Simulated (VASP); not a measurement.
# CaSi (P1) in VASP: single point with r2SCAN

Aim: the single point of CaSi with r2SCAN.

Program: VASP 6.6.1. These are calculated values, not measurements. Logs are shortened: lines on timing, memory, paths and dates and some standing lists are left out, and cuts for length are marked.

### 1 The structure

The typed cell holds 4 atoms: a = 3.974 Å, b = 5.660 Å, c = 3.965 Å, α = 89.91°, β = 90.18°, γ = 69.77°.

The cell was built by a generator and needn't be a form met in nature.

### 2 Single point, r2SCAN

POSCAR

```
CaSi
1.0
    3.9737683300      0.0113146600      0.0061074100
    1.9719792600     -5.3049559300     -0.0045254700
   -0.0060817200     -0.0057289700     -3.9648142200
Ca Si
2 2
Direct
    0.6570930000      0.7083040000      0.7125560000
    0.3900920000      0.2798820000      0.1847790000
    0.8897010000      0.1557030000      0.7544890000
    0.1047970000      0.8369550000      0.2687780000
```

INCAR.step1

```
PREC = Accurate
ENCUT = 520
ISMEAR = -1
SIGMA = 0.1
LREAL = F
LASPH = T
NELM = 100
NBANDS = 22
GGA = PE
ALGO = Normal
EDIFF = 1E-4
LWAVE = T
LCHARG = F
```

INCAR.step2

```
PREC = Accurate
ENCUT = 520
EDIFF = 1E-6
ISMEAR = -1
SIGMA = 0.1
LREAL = F
LASPH = T
NELM = 100
ALGO = Normal
ISIF = 2
LWAVE = F
LCHARG = T
METAGGA = R2SCAN
LMIXTAU = T
LELF = T
LVHAR = T
NBANDS = 22
ISTART = 1
```

KPOINTS

```
Automatic mesh
0
Gamma
  5 4 5
  0.5 0.5 0.5
```

Potentials or basis: VASP PAW PBE potentials, release 64 (Ca_sv, Si).

Command:

```console
cat potpaw_PBE.64/Ca_sv/POTCAR potpaw_PBE.64/Si/POTCAR > POTCAR
cp INCAR.step1 INCAR
mpirun -np 1 vasp_std > vasp.out
cp INCAR.step2 INCAR
mpirun -np 1 vasp_std > vasp.out
```

OUTCAR:

```text
PREC = Accurate
   ENCUT = 520
   EDIFF = 1E-6
   ISMEAR = -1
   LREAL = F
   LASPH = T
   NELM = 100
   ISIF = 2
   METAGGA = R2SCAN
   ISTART = 1

 ion  position               nearest neighbor table
   1  0.657  0.708  0.713-   4 2.70   4 2.78   3 2.94   3 2.99   4 3.02   4 3.07
   2  0.390  0.280  0.185-   3 2.53   3 2.88   3 2.92   4 2.98   4 3.09   4 3.11
   3  0.890  0.156  0.754-   2 2.53   4 2.58   4 2.66   2 2.88   2 2.92   1 2.94   1 2.99
   4  0.105  0.837  0.269-   3 2.58   3 2.66   1 2.70   1 2.78   2 2.98   1 3.02   1 3.07   2 3.09
                             2 3.11

  LATTYP: Found a triclinic cell.
 ALAT       =     5.6220739498
 B/A-ratio  =     0.7052242747
 C/A-ratio  =     1.4159923497
 COS(alpha) =     0.0003835274
 COS(beta)  =     0.5268364793
 COS(gamma) =     0.7073977052

  Lattice vectors:

 A1 = (   3.9798500500,   0.0170436300,   3.9709216300)
 A2 = (   0.0060817200,   0.0057289700,   3.9648142200)
 A3 = (   5.9457475900,  -5.2936412700,   0.0015819400)

Analysis of symmetry for initial positions (statically):
=====================================================================
 Subroutine PRICEL returns:
 Original cell was already a primitive cell.

 Routine SETGRP: Setting up the symmetry group for a
 triclinic supercell.

 Subroutine GETGRP returns: Found  1 space group operations
 (whereof  1 operations were pure point group operations)
 out of a pool of  2 trial point group operations.

The static configuration has the point symmetry C_1 .

Analysis of symmetry for dynamics (positions and initial velocities):
=====================================================================
 Subroutine PRICEL returns:
 Original cell was already a primitive cell.

 Routine SETGRP: Setting up the symmetry group for a
 triclinic supercell.

 Subroutine GETGRP returns: Found  1 space group operations
 (whereof  1 operations were pure point group operations)
 out of a pool of  2 trial point group operations.

The dynamic configuration has the point symmetry C_1 .

 Subroutine INISYM returns: Found  1 space group operations
 (whereof  1 operations are pure point group operations),
 and found     1 'primitive' translations

----------------------------------------------------------------------------------------

                                     Primitive cell

  volume of cell :      83.6690

  direct lattice vectors                    reciprocal lattice vectors
     3.973768330  0.011314660  0.006107410     0.251385029  0.093446284 -0.000520631
     1.971979260 -5.304955930 -0.004525470     0.000535748 -0.188304061  0.000271269
    -0.006081720 -0.005728970 -3.964814220     0.000386623  0.000358877 -0.252219739

  length of vectors
     3.973789132  5.659618371  3.964823023     0.268191931  0.188305018  0.252220291

  position of ions in fractional coordinates (direct lattice)
     0.657093000  0.708304000  0.712556000
     0.390092000  0.279882000  0.184779000
     0.889701000  0.155703000  0.754489000
     0.104797000  0.836955000  0.268778000

  ion indices of the primitive-cell ions
   primitive index   ion index
                 1           1
                 2           2
                 3           3
                 4           4

----------------------------------------------------------------------------------------

 KPOINTS: Automatic mesh

Automatic generation of k-mesh.
 Grid dimensions read from file:
 generate k-points for:    5    4    5

 Generating k-lattice:

  Cartesian coordinates                     Fractional coordinates (reciprocal lattice)
     0.050277006  0.018689257 -0.000104126     0.200000000 -0.000000000  0.000000000
     0.000133937 -0.047076015  0.000067817     0.000000000  0.250000000 -0.000000000
     0.000077325  0.000071775 -0.050443948     0.000000000  0.000000000  0.200000000

  Length of vectors
     0.053638386  0.047076255  0.050444058

  Shift w.r.t. Gamma in fractional coordinates (k-lattice)
     0.500000000  0.500000000  0.500000000

 Subroutine IBZKPT returns following result:
 ===========================================

 Found     50 irreducible k-points:

 Following reciprocal coordinates:
            Coordinates               Weight
  0.100000  0.125000  0.100000      2.000000
  0.300000  0.125000  0.100000      2.000000
  0.500000  0.125000  0.100000      2.000000
 -0.300000  0.125000  0.100000      2.000000
 -0.100000  0.125000  0.100000      2.000000
  0.100000  0.375000  0.100000      2.000000
[... 16 lines left out ...]
  0.500000  0.125000  0.300000      2.000000
 -0.300000  0.125000  0.300000      2.000000
 [... further k-points ...]
   k-points           NKPTS =     50   k-points in BZ     NKDIM =     50   number of bands    NBANDS=     22
   number of dos      NEDOS =    301   number of ions     NIONS =      4
   total plane-waves  NPLWV =  37800
   dimension x,y,z NGX =    30 NGY =   42 NGZ =   30
   dimension x,y,z NGXF=    60 NGYF=   84 NGZF=   60
   ions per type =               2   2
   NGX,Y,Z   is equivalent  to a cutoff of  12.55, 12.34, 12.58 a.u.
   NGXF,Y,Z  is equivalent  to a cutoff of  25.10, 24.67, 25.16 a.u.
 SYSTEM =  unknown system
   PREC   = accura    normal or accurate (medium, high low for compatibility)
   ISTART =      1    job   : 0-new  1-cont  2-samecut
   ICHARG =      0    charge: 1-file 2-atom 10-const
   ISPIN  =      1    spin polarized calculation?
   LNONCOLLINEAR =      F non collinear calculations
   LSORBIT =      F    spin-orbit coupling
   LASPH  =      T    aspherical Exc in radial PAW
   ENCUT  =  520.0 eV  38.22 Ry    6.18 a.u.   7.39 10.52  7.37*2*pi/ulx,y,z
   NELM   =    100;   NELMIN=  2; NELMDL=  0     # of ELM steps
   EDIFF  = 0.1E-05   stopping-criterion for ELM
   LREAL  =      F    real-space projection
   EDIFFG = 0.1E-04   stopping-criterion for IOM
   NSW    =      0    number of steps for IOM
   IBRION =     -1    ionic relax: 0-MD 1-quasi-New 2-CG
   NFREE  =      0    steps in history (QN), initial steepest desc. (CG)
   ISIF   =      2    stress and relaxation
   ISYM   =      2    0-nonsym 1-usesym 2-fastsym
   POTIM  = 0.5000    time-step for ionic-motion
   TEBEG  =    0.0;   TEEND  =   0.0 temperature during run
   PSTRESS=    0.0 pullay stress
   NELECT =      28.0000    total number of electrons
   NUPDOWN=      -1.0000    fix difference up-down
   EMIN   =  10.00;   EMAX   =-10.00  energy-range for DOS
   EFERMI =   0.00;   METHOD = LEGACY
   ISMEAR =    -1;   SIGMA  =   0.10  broadening in eV -4-tet -1-fermi 0-gaus
   EFERMI_NEDOS =   21; number of points for ismear=-14 and -15
   IALGO  =     38    algorithm
   IMIX   =      4    mixing-type and parameters
     AMIX     =   0.40;   BMIX     =  1.00
     AMIX_MAG =   1.60;   BMIX_MAG =  1.00
  volume/ion in A,a.u.               =      20.92       141.16
  Fermi-wavevector in a.u.,A,eV,Ry     =   1.136596  2.147854 17.576679  1.291849
  Thomas-Fermi vector in A             =   2.273301
   LORBIT       =      0    0 simple, 1 ext, 2 COOP (PROOUT), +10 PAW based schemes
   METAGGA = R2SCAN    functional components
   LHFCALC =     F    Hartree Fock is set to
   AEXX    =    0.0000 exact exchange contribution
   IVDW    =     0    specifies the selected vdW correction
   LEPSILON=     F    determine dielectric tensor
   LRPA    =     F    only Hartree local field effects (RPA)
 non-spin polarized calculation
  energy-cutoff  :      520.00
  volume of cell :       83.67
 maximum number of plane-waves:      2273
 NGX is ok and might be reduce to    30
   NGX = 15   NGY = 21   NGZ = 15

 number of electron      28.0000003 magnetization

 Free energy of the ion-electron system (eV)
  ---------------------------------------------------
  ext. energy  EPLUGINS =         0.00000000
  ---------------------------------------------------
  free energy    TOTEN  =       -32.62258771 eV

  energy without entropy =      -32.55235012  energy(sigma->0) =      -32.58746891

 E-fermi :   5.5833     XC(G=0): -10.3363

 val. band max:        5.5589372595   @ k =  -0.1000   0.3750   0.3000
 cond. band min:       5.5888332504   @ k =   0.1000  -0.3750   0.3000
 fundamental gap:      0.0298959909
 Fermi energy:         5.5833232050

 k-point     1 :       0.1000    0.1250    0.1000
  band No.  band energies     occupation
      1     -36.5458      2.00000
      2     -36.5048      2.00000
      3     -16.8893      2.00000
      4     -16.8348      2.00000
      5     -16.7753      2.00000
      6     -16.7340      2.00000
[... 14 lines left out ...]
     21      10.2204      0.00000
     22      10.5133      0.00000

 k-point     2 :       0.3000    0.1250    0.1000
  band No.  band energies     occupation
      1     -36.5382      2.00000
      2     -36.5063      2.00000
      3     -16.9121      2.00000
      4     -16.8815      2.00000
      5     -16.7997      2.00000
      6     -16.7350      2.00000
[... 14 lines left out ...]
     21      10.5390      0.00000
     22      11.3538      0.00000

 k-point     3 :       0.5000    0.1250    0.1000
  band No.  band energies     occupation
      1     -36.5296      2.00000
      2     -36.5112      2.00000
      3     -16.9560      2.00000
      4     -16.9109      2.00000
      5     -16.7828      2.00000
      6     -16.7131      2.00000
[... 14 lines left out ...]
     21      10.6760      0.00000
     22      10.9631      0.00000

 k-point     4 :      -0.3000    0.1250    0.1000
  band No.  band energies     occupation
      1     -36.5342      2.00000
      2     -36.5103      2.00000
      3     -16.9196      2.00000
      4     -16.8820      2.00000
      5     -16.7854      2.00000
      6     -16.7234      2.00000
[... 14 lines left out ...]
     21      10.3067      0.00000
     22      11.0957      0.00000

 k-point     5 :      -0.1000    0.1250    0.1000
  band No.  band energies     occupation
      1     -36.5440      2.00000
      2     -36.5065      2.00000
      3     -16.8823      2.00000
      4     -16.8371      2.00000
      5     -16.7767      2.00000
      6     -16.7303      2.00000
[... 14 lines left out ...]
     21      10.1672      0.00000
     22      10.2893      0.00000

 k-point     6 :       0.1000    0.3750    0.1000
  band No.  band energies     occupation
      1     -36.5376      2.00000
      2     -36.5129      2.00000
      3     -16.8683      2.00000
      4     -16.8398      2.00000
      5     -16.7544      2.00000
      6     -16.7222      2.00000
[... 14 lines left out ...]
     21       9.9925      0.00000
     22      10.6071      0.00000

 k-point     7 :       0.3000    0.3750    0.1000
  band No.  band energies     occupation
      1     -36.5334      2.00000
      2     -36.5112      2.00000
      3     -16.9195      2.00000
      4     -16.8810      2.00000
      5     -16.7736      2.00000
      6     -16.7180      2.00000
[... 324 lines left out ...]
      6     -16.7373      2.00000
[... 14 lines left out ...]
     21      10.1296      0.00000
     22      10.5007      0.00000

 k-point    21 :       0.1000    0.1250    0.3000
  band No.  band energies     occupation
      1     -36.5356      2.00000
      2     -36.5091      2.00000
      3     -16.8670      2.00000
      4     -16.8327      2.00000
      5     -16.7745      2.00000
      6     -16.7500      2.00000
[... 14 lines left out ...]
     21      10.6445      0.00000
     22      11.0481      0.00000

 k-point    22 :       0.3000    0.1250    0.3000
  band No.  band energies     occupation
      1     -36.5298      2.00000
      2     -36.5091      2.00000
      3     -16.8984      2.00000
      4     -16.8611      2.00000
      5     -16.8007      2.00000
      6     -16.7516      2.00000
[... 14 lines left out ...]
     21      10.4935      0.00000
     22      11.0933      0.00000

 k-point    23 :       0.5000    0.1250    0.3000
  band No.  band energies     occupation
      1     -36.5238      2.00000
      2     -36.5115      2.00000
      3     -16.9330      2.00000
      4     -16.8963      2.00000
      5     -16.8081      2.00000
      6     -16.7362      2.00000
[... 14 lines left out ...]
     21      10.8978      0.00000
     22      11.3461      0.00000

 k-point    24 :      -0.3000    0.1250    0.3000
  band No.  band energies     occupation
      1     -36.5274      2.00000
      2     -36.5115      2.00000
      3     -16.9028      2.00000
      4     -16.8660      2.00000
      5     -16.8311      2.00000
      6     -16.7339      2.00000
[... 14 lines left out ...]
     21      10.4896      0.00000
     22      11.2811      0.00000

 [... further k-points ...]

------------------------ aborting loop because EDIFF is reached ----------------------------------------

  FORCE on cell =-STRESS in cart. coord.  units (eV):
  Direction    XX          YY          ZZ          XY          YZ          ZX
  --------------------------------------------------------------------------------------
  -------------------------------------------------------------------------------------
  Total       10.5303965      2.5881534      3.6747683      0.1046672      0.3658527      1.1839504
  in kB      201.6464721     49.5605281     70.3681060      2.0042715      7.0057100     22.6714553
  external PRESSURE =     107.1917021 kB  Pullay stress =       0.0000000 kB

 VOLUME and BASIS-vectors are now :
 -----------------------------------------------------------------------------
  energy-cutoff  :      520.00
  volume of cell :       83.67
      direct lattice vectors                 reciprocal lattice vectors
     3.973768330  0.011314660  0.006107410     0.251385029  0.093446284 -0.000520631
     1.971979260 -5.304955930 -0.004525470     0.000535748 -0.188304061  0.000271269
    -0.006081720 -0.005728970 -3.964814220     0.000386623  0.000358877 -0.252219739

 POSITION                                       TOTAL-FORCE (eV/Angst)
 -----------------------------------------------------------------------------------
      4.00356     -3.75417     -2.82434         0.200532     -0.049291     -1.058897
      2.10093     -1.48141     -0.73150        -1.565990     -0.276335     -1.870909
      3.83792     -0.82025     -2.98668         1.791771      2.074817      1.616593
      2.06526     -4.44036     -1.06880        -0.426313     -1.749191      1.313212
 -----------------------------------------------------------------------------------
    total drift:                               -0.000070      0.001021      0.000044

  FREE ENERGIE OF THE ION-ELECTRON SYSTEM (eV)
  ---------------------------------------------------
  free  energy   TOTEN  =       -32.6225877054 eV

  energy  without entropy=      -32.5523501228  energy(sigma->0) =      -32.58746891
```

It took 3.2 min on 1 thread of Intel Xeon Platinum 8375C at 2.90GHz (Ice Lake), shared host; peak memory 0.24 GiB.

What came out:

| Property | Result |
| --- | --- |
| Free energy | -32.6226 eV |
| Pressure | 10.7 GPa |
| Largest force | 3.183 eV/Å |
| Band gap on the k mesh | none (metal or under the smearing width) |

Forces in eV/Å, atoms in the order of the input:
```
Ca   0.201 -0.049 -1.059
Ca  -1.566 -0.276 -1.871
Si   1.792  2.075  1.617
Si  -0.426 -1.749  1.313
```

Caveat: the PAW data sets were made with another functional, which shifts forces and pressure a little.
